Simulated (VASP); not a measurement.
Input for VASP

File KPOINTS:
```
Automatic mesh
0
Gamma
7 7 5
0 0 0
```

**POSCAR**
```
NiTe
1
    3.9903400000     0.0000000000     0.0000000000
   -1.9951700000     3.4557360000     0.0000000000
    0.0000000000     0.0000000000     5.2935600000
Ni Te
2 2
Direct
  0.0000000000   0.0000000000   0.0000000000
  0.0000000000   0.0000000000   0.5000000000
  0.3333330000   0.6666670000   0.2500000000
  0.6666670000   0.3333330000   0.7500000000
```

**INCAR**
```
ALGO=Normal
EDIFF=1E-6
ENCUT=400
GGA=PE
ISIF=2
ISMEAR=1
LASPH=.TRUE.
LCHARG=.FALSE.
LMAXMIX=4
LREAL=.FALSE.
LWAVE=.FALSE.
NELM=100
PREC=Accurate
SIGMA=0.1
SYSTEM=NiTe
```

POTCAR, in this order: Ni Te (PBE.64 set). Program: vasp_std.

**Question.** Translate this PBE calculation to the unnamed code.

**Answer.** One equivalent input (not run):
Unnamed-code input:
```yaml
crystal:
  lattice:
    - [3.9903400, 0.0000000, 0.0000000]
    - [-1.9951700, 3.4557360, 0.0000000]
    - [0.0000000, 0.0000000, 5.2935600]
  atoms:
    - { symbol: Ni, position: [0.0000000, 0.0000000, 0.0000000] }
    - { symbol: Ni, position: [0.0000000, 0.0000000, 0.5000000] }
    - { symbol: Te, position: [0.3333330, 0.6666670, 0.2500000] }
    - { symbol: Te, position: [0.6666670, 0.3333330, 0.7500000] }
kpoints:
  mp_grid: { grid: [7, 7, 5] }
hamiltonian:
  xc: pbe
  pseudopotentials: { kind: paw }
scf:
  occupations: { method: methfessel_paxton, width: 0.1 }
  max_iter: 100
output: { forces: true, stress: true, eigenvalues: true }
```
What does not carry over: each code has its own PAW files, so the cut-off isn't converted (ENCUT is set for VASP's; basis.ecutwfc is left out, and the unnamed code then takes the one that its files recommend); the unnamed code stops its SCF on the density residual and VASP on the energy change (EDIFF).

The structure comes from a computed database's NiTe entry (P6_3/mmc); how it stands against other phases isn't given here. The cell was not relaxed at this level.
